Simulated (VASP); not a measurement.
A convergence study with VASP on HfC (rock salt): a few settings are varied, all else stays as given below, so the limit is that of these other settings. The cell's lengths are 1 % over those of the tabulated start and one atom is moved, so it is off equilibrium.

```
HfC
1.0
    0.00000     2.34320     2.34320
    2.34320     0.00000     2.34320
    2.34320     2.34320     0.00000
Hf C
1 1
Cartesian
  0.00000   0.00000   0.00000
  2.40380   2.34320   2.34320
```

All values below come from PBE GGA, VASP's PBE PAW potentials (set 64) (plane waves; VASP). The last row used: 900 eV cut-off, 11×11×11 Γ-centred mesh, first-order Methfessel-Paxton smearing of 0.10 eV, potentials Hf_pv C_h.

Energies of different potentials or hybrids have different zeros.

```csv
setting,E (eV/atom),pressure (GPa),largest force (eV/Å),plane waves
"ENCUT = 300, POTCAR Hf_pv C",-10.5158,-11.88,0.386,314
"ENCUT = 400, POTCAR Hf_pv C",-10.5130,-6.27,0.401,487
"ENCUT = 520, POTCAR Hf_pv C",-10.5104,-5.39,0.401,706
"ENCUT = 700, POTCAR Hf_pv C",-10.5120,-5.51,0.401,1092
"ENCUT = 900, POTCAR Hf_pv C",-10.5127,-5.45,0.401,1596
"ENCUT = 300, POTCAR Hf C",-10.5468,-11.90,0.406,314
"ENCUT = 400, POTCAR Hf C",-10.5417,-6.55,0.419,487
"ENCUT = 520, POTCAR Hf C",-10.5386,-5.72,0.418,706
"ENCUT = 700, POTCAR Hf C",-10.5398,-5.85,0.418,1092
"ENCUT = 900, POTCAR Hf C",-10.5406,-5.76,0.418,1596
"ENCUT = 300, POTCAR Hf_sv C",-11.9132,-11.40,0.390,314
"ENCUT = 400, POTCAR Hf_sv C",-11.9146,-6.33,0.407,487
"ENCUT = 700, POTCAR Hf_sv C",-11.9140,-5.13,0.405,1092
"ENCUT = 900, POTCAR Hf_sv C",-11.9148,-5.03,0.404,1596
"ENCUT = 300, POTCAR Hf_pv C_s",-10.5078,-6.17,0.398,314
"ENCUT = 400, POTCAR Hf_pv C_s",-10.5106,-5.58,0.400,487
"ENCUT = 520, POTCAR Hf_pv C_s",-10.5126,-5.47,0.400,706
"ENCUT = 700, POTCAR Hf_pv C_s",-10.5132,-5.41,0.401,1092
"ENCUT = 900, POTCAR Hf_pv C_s",-10.5132,-5.38,0.401,1596
"ENCUT = 300, POTCAR Hf_pv C_h",-10.2937,-30.21,0.416,314
"ENCUT = 400, POTCAR Hf_pv C_h",-10.3869,-20.56,0.427,487
"ENCUT = 520, POTCAR Hf_pv C_h",-10.4720,-12.05,0.411,706
"ENCUT = 700, POTCAR Hf_pv C_h",-10.5086,-6.72,0.400,1092
"ENCUT = 900, POTCAR Hf_pv C_h",-10.5130,-5.32,0.400,1596
```

Left out are rungs that failed or repeat a setting and relaxations that didn't move; long series are thinned to 24 rows.

The compound is HfC in the rock salt structure. The cell was not relaxed at this level, it is distorted from the ideal structure.
